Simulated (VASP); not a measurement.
# TcIr3 (Pm-3m) in VASP: notebook

The runs below take TcIr3 through single point, relaxation of cell and atoms, with PBEsol.

Everything below comes from runs of VASP 6.6.1. Logs are shortened: lines on timing, memory, paths and dates and some standing lists are left out, and cuts for length are marked.

## 1. The crystal as given

Symmetry: Pm-3m, No. 221, cubic system. The conventional cell has a = 3.823 Å, b = 3.823 Å, c = 3.823 Å, α = 90.00°, β = 90.00°, γ = 90.00°. Around Ir (site symmetry 4/mmm) lie 8 Ir at 2.70 Å and 4 Tc at 2.70 Å. Around Tc (site symmetry m-3m) lie 12 Ir at 2.70 Å.

The cell was built by a generator and needn't be a form met in nature.

## 2. Single point, PBEsol

File INCAR:

```
SYSTEM = TcIr3
PREC = Accurate
ENCUT = 520
EDIFF = 1E-6
ISMEAR = -1
SIGMA = 0.05
LREAL = .False.
LASPH = .True.
NELM = 100
ALGO = Normal
ISIF = 2
LWAVE = .False.
LCHARG = .False.
GGA = PS
NBANDS = 28
```

File KPOINTS:

```
regular mesh
0
Gamma
  5 5 5
  0 0 0
```

File POSCAR:

```
TcIr3
1.0
    3.8228363235      0.0000000000      0.0000000000
    0.0000000000      3.8228363235      0.0000000000
    0.0000000000      0.0000000000      3.8228363235
Ir Tc
3 1
Direct
    0.0000000000      0.0000000000      0.0000000000
    0.0000000000      0.5000000000      0.5000000000
    0.5000000000      0.0000000000      0.5000000000
    0.5000000000      0.5000000000      0.0000000000
```

Potentials or basis: VASP PAW PBE potentials, release 64 (Ir, Tc_pv).

Launch:

```bash
> cat potpaw_PBE.64/Ir/POTCAR potpaw_PBE.64/Tc_pv/POTCAR > POTCAR
> mpirun -np 1 vasp_std > vasp.out
```

OUTCAR:

```text
SYSTEM = TcIr3
   PREC = Accurate
   ENCUT = 520
   EDIFF = 1E-6
   ISMEAR = -1
   LREAL = .False.
   LASPH = .True.
   NELM = 100
   ISIF = 2
   GGA = PS

 ion  position               nearest neighbor table
   1  0.000  0.000  0.000-   2 2.70   3 2.70   4 2.70   2 2.70   3 2.70   2 2.70   4 2.70   2 2.70
                             3 2.70   4 2.70   3 2.70   4 2.70
   2  0.000  0.500  0.500-   1 2.70   3 2.70   4 2.70   1 2.70   4 2.70   1 2.70   3 2.70   1 2.70
                             3 2.70   4 2.70   4 2.70   3 2.70
   3  0.500  0.000  0.500-   1 2.70   2 2.70   4 2.70   1 2.70   4 2.70   2 2.70   4 2.70   4 2.70
                             1 2.70   2 2.70   1 2.70   2 2.70
   4  0.500  0.500  0.000-   1 2.70   2 2.70   3 2.70   2 2.70   3 2.70   1 2.70   3 2.70   3 2.70
                             1 2.70   2 2.70   2 2.70   1 2.70

  LATTYP: Found a simple cubic cell.
 ALAT       =     3.8228363235

  Lattice vectors:

 A1 = (   3.8228363235,   0.0000000000,   0.0000000000)
 A2 = (   0.0000000000,   3.8228363235,   0.0000000000)
 A3 = (   0.0000000000,   0.0000000000,   3.8228363235)

Analysis of symmetry for initial positions (statically):
=====================================================================
 Subroutine PRICEL returns:
 Original cell was already a primitive cell.

 Routine SETGRP: Setting up the symmetry group for a
 simple cubic supercell.

 Subroutine GETGRP returns: Found 48 space group operations
 (whereof 16 operations were pure point group operations)
 out of a pool of 48 trial point group operations.

The static configuration has the point symmetry D_4h.
 The point group associated with its full space group is O_h .

Analysis of symmetry for dynamics (positions and initial velocities):
=====================================================================
 Subroutine PRICEL returns:
 Original cell was already a primitive cell.

 Routine SETGRP: Setting up the symmetry group for a
 simple cubic supercell.

 Subroutine GETGRP returns: Found 48 space group operations
 (whereof 16 operations were pure point group operations)
 out of a pool of 48 trial point group operations.

The dynamic configuration has the point symmetry D_4h.
 The point group associated with its full space group is O_h .

 Subroutine INISYM returns: Found 48 space group operations
 (whereof 16 operations are pure point group operations),
 and found     1 'primitive' translations

----------------------------------------------------------------------------------------
[... 82 lines left out ...]
   EDIFF  = 0.1E-05   stopping-criterion for ELM
   LREAL  =      F    real-space projection
   EDIFFG = 0.1E-04   stopping-criterion for IOM
   NSW    =      0    number of steps for IOM
   IBRION =     -1    ionic relax: 0-MD 1-quasi-New 2-CG
   NFREE  =      0    steps in history (QN), initial steepest desc. (CG)
   ISIF   =      2    stress and relaxation
   ISYM   =      2    0-nonsym 1-usesym 2-fastsym
   POTIM  = 0.5000    time-step for ionic-motion
   TEBEG  =    0.0;   TEEND  =   0.0 temperature during run
   PSTRESS=    0.0 pullay stress
   NELECT =      40.0000    total number of electrons
   NUPDOWN=      -1.0000    fix difference up-down
   EMIN   =  10.00;   EMAX   =-10.00  energy-range for DOS
   EFERMI =   0.00;   METHOD = LEGACY
   ISMEAR =    -1;   SIGMA  =   0.05  broadening in eV -4-tet -1-fermi 0-gaus
   EFERMI_NEDOS =   21; number of points for ismear=-14 and -15
   IALGO  =     38    algorithm
   IMIX   =      4    mixing-type and parameters
     AMIX     =   0.40;   BMIX     =  1.00
     AMIX_MAG =   1.60;   BMIX_MAG =  1.00
  volume/ion in A,a.u.               =      13.97        94.25
  Fermi-wavevector in a.u.,A,eV,Ry     =   1.464567  2.767630 29.183889  2.144955
  Thomas-Fermi vector in A             =   2.580527
   LORBIT       =      0    0 simple, 1 ext, 2 COOP (PROOUT), +10 PAW based schemes
   GGA     = PS    functional components
   LHFCALC =     F    Hartree Fock is set to
   AEXX    =    0.0000 exact exchange contribution
   IVDW    =     0    specifies the selected vdW correction
   LEPSILON=     F    determine dielectric tensor
   LRPA    =     F    only Hartree local field effects (RPA)
 non-spin polarized calculation
  energy-cutoff  :      520.00
  volume of cell :       55.87
 maximum number of plane-waves:      1516
   NGX = 15   NGY = 15   NGZ = 15

 number of electron      39.9999989 magnetization

 Free energy of the ion-electron system (eV)
  ---------------------------------------------------
  ext. energy  EPLUGINS =         0.00000000
  ---------------------------------------------------
  free energy    TOTEN  =       -41.35235530 eV

  energy without entropy =      -41.31325126  energy(sigma->0) =      -41.33280328

 E-fermi :  11.0489     XC(G=0): -14.1571

 val. band max:       11.0375447079   @ k =   0.4000   0.4000   0.0000
 cond. band min:      11.2503822247   @ k =   0.2000   0.0000   0.0000
 fundamental gap:      0.2128375168
 Fermi energy:        11.0489316098

 k-point     1 :       0.0000    0.0000    0.0000
  band No.  band energies     occupation
      1     -28.1202      2.00000
      2     -28.1202      2.00000
      3     -28.1202      2.00000
      4       0.5639      2.00000
      5       3.4520      2.00000
      6       3.5123      2.00000
[... 299 lines left out ...]
     27      13.9490      0.00000
     28      18.8519      0.00000

------------------------ aborting loop because EDIFF is reached ----------------------------------------

  FORCE on cell =-STRESS in cart. coord.  units (eV):
  Direction    XX          YY          ZZ          XY          YZ          ZX
  --------------------------------------------------------------------------------------
  -------------------------------------------------------------------------------------
  Total        0.1681635      0.1681635      0.1681635     -0.0000000      0.0000000     -0.0000000
  in kB        4.8226435      4.8226435      4.8226435     -0.0000000      0.0000000     -0.0000000
  external PRESSURE =       4.8226435 kB  Pullay stress =       0.0000000 kB

 VOLUME and BASIS-vectors are now :
 -----------------------------------------------------------------------------
  energy-cutoff  :      520.00
  volume of cell :       55.87
      direct lattice vectors                 reciprocal lattice vectors
     3.822836323  0.000000000  0.000000000     0.261585879  0.000000000  0.000000000
     0.000000000  3.822836323  0.000000000     0.000000000  0.261585879  0.000000000
     0.000000000  0.000000000  3.822836323     0.000000000  0.000000000  0.261585879

 POSITION                                       TOTAL-FORCE (eV/Angst)
 -----------------------------------------------------------------------------------
      0.00000      0.00000      0.00000         0.000000      0.000000      0.000000
      0.00000      1.91142      1.91142         0.000000      0.000000      0.000000
      1.91142      0.00000      1.91142         0.000000      0.000000      0.000000
      1.91142      1.91142      0.00000         0.000000      0.000000      0.000000
 -----------------------------------------------------------------------------------
    total drift:                                0.000000      0.000000      0.000000

  FREE ENERGIE OF THE ION-ELECTRON SYSTEM (eV)
  ---------------------------------------------------
  free  energy   TOTEN  =       -41.3523552965 eV

  energy  without entropy=      -41.3132512562  energy(sigma->0) =      -41.33280328
```

OSZICAR:

```text
N       E                     dE             d eps       ncg     rms          rms(c)
DAV:   1     0.475097351531E+03    0.47510E+03   -0.19870E+04   560   0.146E+03
DAV:   2    -0.202142509364E+02   -0.49531E+03   -0.47703E+03   560   0.460E+02
DAV:   3    -0.435636586167E+02   -0.23349E+02   -0.21714E+02   660   0.111E+02
DAV:   4    -0.442078776628E+02   -0.64422E+00   -0.63928E+00   620   0.173E+01
DAV:   5    -0.442212573270E+02   -0.13380E-01   -0.13375E-01   636   0.244E+00    0.321E+01
DAV:   6    -0.418958029358E+02    0.23255E+01   -0.49808E+00   632   0.202E+01    0.122E+01
DAV:   7    -0.425835611842E+02   -0.68776E+00   -0.87606E+00   696   0.166E+01    0.890E+00
DAV:   8    -0.413749054621E+02    0.12087E+01   -0.30588E+00   740   0.156E+01    0.168E+00
DAV:   9    -0.413576257875E+02    0.17280E-01   -0.13238E-01   624   0.233E+00    0.950E-01
DAV:  10    -0.413528123042E+02    0.48135E-02   -0.11841E-02   628   0.987E-01    0.192E-01
DAV:  11    -0.413523520350E+02    0.46027E-03   -0.15964E-03   696   0.269E-01    0.645E-02
DAV:  12    -0.413523528311E+02   -0.79614E-06   -0.98124E-05   604   0.105E-01    0.266E-02
DAV:  13    -0.413523552078E+02   -0.23766E-05   -0.27728E-06   460   0.160E-02    0.613E-03
DAV:  14    -0.413523552965E+02   -0.88753E-07   -0.90989E-07   308   0.104E-02
   1 F= -.41352355E+02 E0= -.41332803E+02  d E =-.391040E-01
```

stdout:

```text
POSCAR found type information on POSCAR IrTc
 POSCAR found :  2 types and       4 ions
 scaLAPACK will be used
 -----------------------------------------------------------------------------
|                                                                             |
|                                                                             |
|     You enforced a specific xc type in the INCAR file but a different       |
|     I HOPE YOU KNOW WHAT YOU ARE DOING!                                     |
|                                                                             |
 -----------------------------------------------------------------------------

 LDA part: xc-table for (Slater+PW92), standard interpolation
 POSCAR, INCAR and KPOINTS ok, starting setup
 FFT: planning ... GRIDC
 FFT: planning ... GRID_SOFT
 FFT: planning ... GRID
 WAVECAR not read
 entering main loop
```

It took 16 s on 1 thread of Intel Xeon Platinum 8259CL at 2.50GHz (Skylake/Cascade Lake), shared host; peak memory 0.16 GiB.

What came out:

* Free energy: -41.3524 eV
* Pressure: 0.5 GPa
* Band gap on the k mesh: none (metal or under the smearing width)

Caveat: the PAW data sets were made with another functional, which shifts forces and pressure a little.

## 3. Relaxation of cell and atoms, PBEsol

This run uses another cell than the first one, of 14.10 Å³/atom, 1.010 times its volume.

File INCAR:

```
SYSTEM = TcIr3
PREC = Accurate
ENCUT = 600
EDIFF = 1E-7
ISMEAR = -1
SIGMA = 0.05
LREAL = .FALSE.
LASPH = .TRUE.
NELM = 100
ALGO = Normal
ISIF = 8
LWAVE = .FALSE.
LCHARG = .FALSE.
GGA = PS
IBRION = 2
NSW = 60
EDIFFG = -0.02
```

File KPOINTS:

```
regular mesh
0
G
  5 5 5
  0 0 0
```

File POSCAR:

```
TcIr3
1.0
    3.8350000000      0.0000000000      0.0000000000
    0.0000000000      3.8350000000      0.0000000000
    0.0000000000      0.0000000000      3.8350000000
Ir Tc
3 1
Direct
    0.0000000000      0.0000000000      0.0000000000
    0.0000000000      0.5000000000      0.5000000000
    0.5000000000      0.0000000000      0.5000000000
    0.5000000000      0.5000000000      0.0000000000
```

Potentials or basis: VASP PAW PBE potentials, release 64 (Ir, Tc_pv).

Launch:

```bash
> cat potpaw_PBE.64/Ir/POTCAR potpaw_PBE.64/Tc_pv/POTCAR > POTCAR
> mpirun -np 1 vasp_std > vasp.out
```

It took 43 s on 1 thread of Intel Xeon Platinum 8259CL at 2.50GHz (Skylake/Cascade Lake), shared host; peak memory 0.19 GiB.

The run converged. Its results:

| Quantity | Value |
| --- | --- |
| Free energy | -41.3531 eV |
| Relaxed volume | 13.99 Å³/atom |
| Relaxed cell | a = 3.825 Å, b = 3.825 Å, c = 3.825 Å, α = 90.00°, β = 90.00°, γ = 90.00° |
| Space group after relaxing (to 0.05 Å) | Pm-3m (No. 221) |
| Energy gained by relaxing | 1.1 meV/atom |
| Ionic steps | 3 |
| Pressure after relaxing | 0.0 GPa |
| Band gap on the k mesh | none (metal or under the smearing width) |

Step by step:
| step | energy change (eV) | largest force (eV/Å) | pressure (GPa) | volume (Å³) |
| --- | --- | --- | --- | --- |
| 1 | 0.0000 | 0.0000 | -3.00 | 56.40 |
| 2 | 0.0589 | 0.0000 | 12.47 | 54.28 |
| 3 | -0.0043 | 0.0000 | -0.03 | 55.96 |

Final structure:
```cif
data_structure
_symmetry_space_group_name_H-M 'P 1'
_symmetry_Int_Tables_number 1
_cell_length_a 3.8249
_cell_length_b 3.8249
_cell_length_c 3.8249
_cell_angle_alpha 90.000
_cell_angle_beta 90.000
_cell_angle_gamma 90.000
_cell_volume 55.96
loop_
_atom_site_label
_atom_site_type_symbol
_atom_site_fract_x
_atom_site_fract_y
_atom_site_fract_z
_atom_site_occupancy
Ir1 Ir 0.00000 0.00000 0.00000 1
Ir2 Ir 0.00000 0.50000 0.50000 1
Ir3 Ir 0.50000 0.00000 0.50000 1
Tc1 Tc 0.50000 0.50000 0.00000 1
```

Levels at points of the mesh, in eV from the Fermi level:
```
           k point  band 18  band 19  band 20  band 21  band 22  band 23
(0.00, 0.00, 0.00)     1.69     1.69     1.79     1.79     2.27     2.27
```

Caveat: the PAW data sets were made with another functional, which shifts forces and pressure a little. Spin-orbit coupling is left out, which matters for the levels of Ir.
